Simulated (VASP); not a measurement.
A convergence study with VASP on TiC (rock salt): one setting is varied, all else stays as given below, so the limit is that of these other settings. The cell's lengths are 1 % over those of the tabulated start and one atom is moved, so it is off equilibrium.

```
TiC
1.0
    0.00000     2.18665     2.18665
    2.18665     0.00000     2.18665
    2.18665     2.18665     0.00000
Ti C
1 1
Direct
  0.00000   0.00000   0.00000
  0.48614   0.51386   0.51386
```

Calculation: LDA (Ceperley-Alder, Perdew-Zunger), VASP's LDA PAW potentials (set 64) (plane waves; VASP). The tightest run used: 1000 eV cut-off, 16×16×16 Γ-centred mesh, first-order Methfessel-Paxton smearing of 0.10 eV, potentials Ti_sv C.

| setting | E (eV/atom) | pressure (GPa) | largest force (eV/Å) | plane waves |
|---|---|---|---|---|
| ENCUT = 250 | -10.2243 | -39.03 | 0.403 | 200 |
| ENCUT = 350 | -10.2157 | -21.42 | 0.456 | 331 |
| ENCUT = 450 | -10.2170 | -18.14 | 0.467 | 469 |

### Question
These are the cheaper rows. Estimate the results at ENCUT = 1000, and how far the last row shown lies from them.

### Answer

```tsv
quantity	tightest run	last row shown is off by
E (eV/atom)	-10.2189	0.0019
pressure (GPa)	-17.79	-0.35
largest force (eV/Å)	0.467	0.000
```

The compound is TiC in the rock salt structure. The cell was not relaxed at this level, atoms are displaced from their ideal sites.
